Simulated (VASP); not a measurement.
# ScAg3 (Pm-3m) in VASP: relaxation of cell and atoms with PBE

Aim: the relaxation of cell and atoms of ScAg3 with PBE.

Program: VASP 6.6.1. These are calculated values, not measurements. Logs are shortened: lines on timing, memory, paths and dates and some standing lists are left out, and cuts for length are marked.

**1. The cell of the first run**

The structure is cubic, space group Pm-3m (No. 221). The conventional cell has a = 4.116 Å, b = 4.116 Å, c = 4.116 Å, α = 90.00°, β = 90.00°, γ = 90.00°. Within 3.8 Å of Sc (site symmetry m-3m) lie 12 Ag at 2.91 Å. Within 3.8 Å of Ag (site symmetry 4/mmm) lie 4 Sc at 2.91 Å and 8 Ag at 2.91 Å.

**2. Relaxation of cell and atoms, PBE**

INCAR

```
SYSTEM = ScAg3
ALGO = Normal
EDIFF = 1E-7
EDIFFG = -0.01
ENCUT = 500
GGA = PE
GGA_COMPAT = .FALSE.
IBRION = 2
ISIF = 3
ISMEAR = -1
LASPH = .TRUE.
LCHARG = .FALSE.
LREAL = .FALSE.
LWAVE = .FALSE.
NELM = 120
NELMIN = 4
NSW = 60
PREC = Accurate
SIGMA = 0.1
```

KPOINTS

```
k-points
0
G
  5 5 5
  0 0 0
```

POSCAR

```
ScAg3
1.0
    4.1161510000      0.0000000000      0.0000000000
    0.0000000000      4.1161510000      0.0000000000
    0.0000000000      0.0000000000      4.1161510000
Sc Ag
1 3
Direct
    0.0000000000      0.0000000000      0.0000000000
    0.0000000000      0.5000000000      0.5000000000
    0.5000000000      0.0000000000      0.5000000000
    0.5000000000      0.5000000000      0.0000000000
```

Potentials or basis: VASP PAW PBE potentials, release 64 (Sc_sv, Ag).

Launch:

```bash
$ cat potpaw_PBE.64/Sc_sv/POTCAR potpaw_PBE.64/Ag/POTCAR > POTCAR
$ mpirun -np 1 vasp_std > vasp.out
```

OUTCAR:

```text
SYSTEM = ScAg3
   EDIFF = 1E-7
   EDIFFG = -0.01
   ENCUT = 500
   GGA = PE
   IBRION = 2
   ISIF = 3
   ISMEAR = -1
   LASPH = .TRUE.
   LREAL = .FALSE.
   NELM = 120
   NELMIN = 4
   NSW = 60
   PREC = Accurate

 ion  position               nearest neighbor table
   1  0.000  0.000  0.000-   2 2.91   3 2.91   4 2.91   2 2.91   3 2.91   2 2.91   4 2.91   2 2.91
                             3 2.91   4 2.91   3 2.91   4 2.91
   2  0.000  0.500  0.500-   1 2.91   3 2.91   4 2.91   1 2.91   4 2.91   1 2.91   3 2.91   1 2.91
                             3 2.91   4 2.91   4 2.91   3 2.91
   3  0.500  0.000  0.500-   1 2.91   2 2.91   4 2.91   1 2.91   4 2.91   2 2.91   4 2.91   4 2.91
                             1 2.91   2 2.91   1 2.91   2 2.91
   4  0.500  0.500  0.000-   1 2.91   2 2.91   3 2.91   2 2.91   3 2.91   1 2.91   3 2.91   3 2.91
                             1 2.91   2 2.91   2 2.91   1 2.91

  LATTYP: Found a simple cubic cell.
 ALAT       =     4.1161510000

  Lattice vectors:

 A1 = (   4.1161510000,   0.0000000000,   0.0000000000)
 A2 = (   0.0000000000,   4.1161510000,   0.0000000000)
 A3 = (   0.0000000000,   0.0000000000,   4.1161510000)

Analysis of symmetry for initial positions (statically):
=====================================================================
 Subroutine PRICEL returns:
 Original cell was already a primitive cell.

 Routine SETGRP: Setting up the symmetry group for a
 simple cubic supercell.

 Subroutine GETGRP returns: Found 48 space group operations
 (whereof 48 operations were pure point group operations)
 out of a pool of 48 trial point group operations.

The static configuration has the point symmetry O_h .

Analysis of symmetry for dynamics (positions and initial velocities):
=====================================================================
 Subroutine PRICEL returns:
 Original cell was already a primitive cell.

 Routine SETGRP: Setting up the symmetry group for a
 simple cubic supercell.

 Subroutine GETGRP returns: Found 48 space group operations
 (whereof 48 operations were pure point group operations)
 out of a pool of 48 trial point group operations.

The dynamic configuration has the point symmetry O_h .

 Subroutine INISYM returns: Found 48 space group operations
 (whereof 48 operations are pure point group operations),
 and found     1 'primitive' translations

----------------------------------------------------------------------------------------

                                     Primitive cell

  volume of cell :      69.7387

  direct lattice vectors                    reciprocal lattice vectors
     4.116151000  0.000000000  0.000000000     0.242945412  0.000000000  0.000000000
     0.000000000  4.116151000  0.000000000     0.000000000  0.242945412  0.000000000
     0.000000000  0.000000000  4.116151000     0.000000000  0.000000000  0.242945412

  length of vectors
     4.116151000  4.116151000  4.116151000     0.242945412  0.242945412  0.242945412

  position of ions in fractional coordinates (direct lattice)
     0.000000000  0.000000000  0.000000000
     0.000000000  0.500000000  0.500000000
     0.500000000  0.000000000  0.500000000
     0.500000000  0.500000000  0.000000000

  ion indices of the primitive-cell ions
   primitive index   ion index
                 1           1
                 2           2
                 3           3
                 4           4

----------------------------------------------------------------------------------------

 KPOINTS: k-points

Automatic generation of k-mesh.
 Grid dimensions read from file:
 generate k-points for:    5    5    5

 Generating k-lattice:

  Cartesian coordinates                     Fractional coordinates (reciprocal lattice)
     0.048589082  0.000000000  0.000000000     0.200000000  0.000000000  0.000000000
     0.000000000  0.048589082  0.000000000     0.000000000  0.200000000  0.000000000
     0.000000000  0.000000000  0.048589082     0.000000000  0.000000000  0.200000000

  Length of vectors
     0.048589082  0.048589082  0.048589082

  Shift w.r.t. Gamma in fractional coordinates (k-lattice)
     0.000000000  0.000000000  0.000000000

 Subroutine IBZKPT returns following result:
 ===========================================

 Found     10 irreducible k-points:

 Following reciprocal coordinates:
            Coordinates               Weight
  0.000000  0.000000  0.000000      1.000000
  0.200000  0.000000  0.000000      6.000000
  0.400000  0.000000  0.000000      6.000000
  0.200000  0.200000  0.000000     12.000000
  0.400000  0.200000  0.000000     24.000000
  0.400000  0.400000  0.000000     12.000000
  0.200000  0.200000  0.200000      8.000000
  0.400000  0.200000  0.200000     24.000000
  0.400000  0.400000  0.200000     24.000000
  0.400000  0.400000  0.400000      8.000000
   k-points           NKPTS =     10   k-points in BZ     NKDIM =     10   number of bands    NBANDS=     26
   number of dos      NEDOS =    301   number of ions     NIONS =      4
   total plane-waves  NPLWV =  27000
   dimension x,y,z NGX =    30 NGY =   30 NGZ =   30
   dimension x,y,z NGXF=    60 NGYF=   60 NGZF=   60
   ions per type =               1   3
   NGX,Y,Z   is equivalent  to a cutoff of  12.12, 12.12, 12.12 a.u.
   NGXF,Y,Z  is equivalent  to a cutoff of  24.23, 24.23, 24.23 a.u.
 SYSTEM =  ScAg3
   PREC   = accura    normal or accurate (medium, high low for compatibility)
   ISTART =      0    job   : 0-new  1-cont  2-samecut
   ICHARG =      2    charge: 1-file 2-atom 10-const
   ISPIN  =      1    spin polarized calculation?
   LNONCOLLINEAR =      F non collinear calculations
   LSORBIT =      F    spin-orbit coupling
   LASPH  =      T    aspherical Exc in radial PAW
   ENCUT  =  500.0 eV  36.75 Ry    6.06 a.u.   7.50  7.50  7.50*2*pi/ulx,y,z
   NELM   =    120;   NELMIN=  4; NELMDL= -5     # of ELM steps
   EDIFF  = 0.1E-06   stopping-criterion for ELM
   LREAL  =      F    real-space projection
   EDIFFG = -.1E-01   stopping-criterion for IOM
   NSW    =     60    number of steps for IOM
   IBRION =      2    ionic relax: 0-MD 1-quasi-New 2-CG
   NFREE  =      1    steps in history (QN), initial steepest desc. (CG)
   ISIF   =      3    stress and relaxation
   ISYM   =      2    0-nonsym 1-usesym 2-fastsym
   POTIM  = 0.5000    time-step for ionic-motion
   TEBEG  =    0.0;   TEEND  =   0.0 temperature during run
   PSTRESS=    0.0 pullay stress
   NELECT =      44.0000    total number of electrons
   NUPDOWN=      -1.0000    fix difference up-down
   EMIN   =  10.00;   EMAX   =-10.00  energy-range for DOS
   EFERMI =   0.00;   METHOD = LEGACY
   ISMEAR =    -1;   SIGMA  =   0.10  broadening in eV -4-tet -1-fermi 0-gaus
   EFERMI_NEDOS =   21; number of points for ismear=-14 and -15
   IALGO  =     38    algorithm
   IMIX   =      4    mixing-type and parameters
     AMIX     =   0.40;   BMIX     =  1.00
     AMIX_MAG =   1.60;   BMIX_MAG =  1.00
  volume/ion in A,a.u.               =      17.43       117.66
  Fermi-wavevector in a.u.,A,eV,Ry     =   1.404110  2.653383 26.824220  1.971525
  Thomas-Fermi vector in A             =   2.526704
   LORBIT       =      0    0 simple, 1 ext, 2 COOP (PROOUT), +10 PAW based schemes
   GGA     = PE    functional components
   LHFCALC =     F    Hartree Fock is set to
   AEXX    =    0.0000 exact exchange contribution
   IVDW    =     0    specifies the selected vdW correction
   LEPSILON=     F    determine dielectric tensor
   LRPA    =     F    only Hartree local field effects (RPA)
 conjugate gradient relaxation of ions
 non-spin polarized calculation
  energy-cutoff  :      500.00
  volume of cell :       69.74
 maximum number of plane-waves:      1791
 NGX is ok and might be reduce to    30
   NGX = 15   NGY = 15   NGZ = 15

--------------------------------------- Ionic step        1  -------------------------------------------

 number of electron      44.0000027 magnetization

 Free energy of the ion-electron system (eV)
  ---------------------------------------------------
  ext. energy  EPLUGINS =         0.00000000
  ---------------------------------------------------
  free energy    TOTEN  =       -14.61720880 eV

  energy without entropy =      -14.49973937  energy(sigma->0) =      -14.55847408

------------------------ aborting loop because EDIFF is reached ----------------------------------------

  FORCE on cell =-STRESS in cart. coord.  units (eV):
  Direction    XX          YY          ZZ          XY          YZ          ZX
  --------------------------------------------------------------------------------------
  -------------------------------------------------------------------------------------
  Total        4.1094991      4.1094991      4.1094991      0.0000000      0.0000000      0.0000000
  in kB       94.4116483     94.4116483     94.4116483      0.0000000      0.0000000      0.0000000
  external PRESSURE =      94.4116483 kB  Pullay stress =       0.0000000 kB
[... 61 lines left out ...]
  energy  without entropy=      -14.6212106572  energy(sigma->0) =      -14.68295131

--------------------------------------- Ionic step        3  -------------------------------------------

 number of electron      43.9999981 magnetization

 Free energy of the ion-electron system (eV)
  ---------------------------------------------------
  ext. energy  EPLUGINS =         0.00000000
  ---------------------------------------------------
  free energy    TOTEN  =       -14.79685388 eV

  energy without entropy =      -14.67608100  energy(sigma->0) =      -14.73646744

 E-fermi :   6.9929     XC(G=0): -11.4284

 val. band max:        6.9594669477   @ k =   0.4000   0.2000   0.0000
 cond. band min:       7.0882589887   @ k =   0.4000   0.2000   0.2000
 fundamental gap:      0.1287920410
 Fermi energy:         6.9928865289

 k-point     1 :       0.0000    0.0000    0.0000
  band No.  band energies     occupation
      1     -43.4559      2.00000
      2     -22.0513      2.00000
      3     -22.0513      2.00000
      4     -22.0513      2.00000
      5      -0.1346      2.00000
      6       0.9414      2.00000
[... 310 lines left out ...]
  FREE ENERGIE OF THE ION-ELECTRON SYSTEM (eV)
  ---------------------------------------------------
  free  energy   TOTEN  =       -14.7968538819 eV

  energy  without entropy=      -14.6760809969  energy(sigma->0) =      -14.73646744

 reached required accuracy - stopping structural energy minimisation
```

Run time: 62 s. Hardware: 1 thread of Intel Xeon 8481C, shared host; peak memory 0.17 GiB.

What came out:

```yaml
Free_energy: -14.7969 eV
Relaxed_volume: 19.11 Å³/atom
Relaxed_cell: a = 4.244 Å, b = 4.244 Å, c = 4.244 Å, α = 90.00°, β = 90.00°, γ = 90.00°
Space_group_after_relaxing_to_0.1_Å: Pm-3m (No. 221)
Energy_gained_by_relaxing: 44.9 meV/atom
Ionic_steps: 3
Pressure_after_relaxing: 0.0 GPa
Band_gap_on_the_k_mesh: zero (bands 22 and 23 overlap by 1.25 eV)
```

The path:
| step | energy change (eV) | largest force (eV/Å) | pressure (GPa) | volume (Å³) |
| --- | --- | --- | --- | --- |
| 1 | 0.0000 | 0.0000 | 9.44 | 69.74 |
| 2 | -0.1275 | 0.0000 | -3.78 | 80.63 |
| 3 | -0.1796 | 0.0000 | 0.02 | 76.43 |

Final structure:
```cif
data_structure
_symmetry_space_group_name_H-M 'P 1'
_symmetry_Int_Tables_number 1
_cell_length_a 4.2439
_cell_length_b 4.2439
_cell_length_c 4.2439
_cell_angle_alpha 90.000
_cell_angle_beta 90.000
_cell_angle_gamma 90.000
_cell_volume 76.43
loop_
_atom_site_label
_atom_site_type_symbol
_atom_site_fract_x
_atom_site_fract_y
_atom_site_fract_z
_atom_site_occupancy
Sc1 Sc 0.00000 0.00000 0.00000 1
Ag1 Ag 0.00000 0.50000 0.50000 1
Ag2 Ag 0.50000 0.00000 0.50000 1
Ag3 Ag 0.50000 0.50000 0.00000 1
```

Levels at points of the mesh, in eV from the Fermi level:
| k point | band 19 | band 20 | band 21 | band 22 | band 23 | band 24 | band 25 | band 26 |
| --- | --- | --- | --- | --- | --- | --- | --- | --- |
| (0.00, 0.00, 0.00) | -3.21 | -3.21 | 0.84 | 0.84 | 1.53 | 1.53 | 1.53 | 2.03 |

The gap in the log of VASP goes by the Fermi energy; the results here count the filled bands.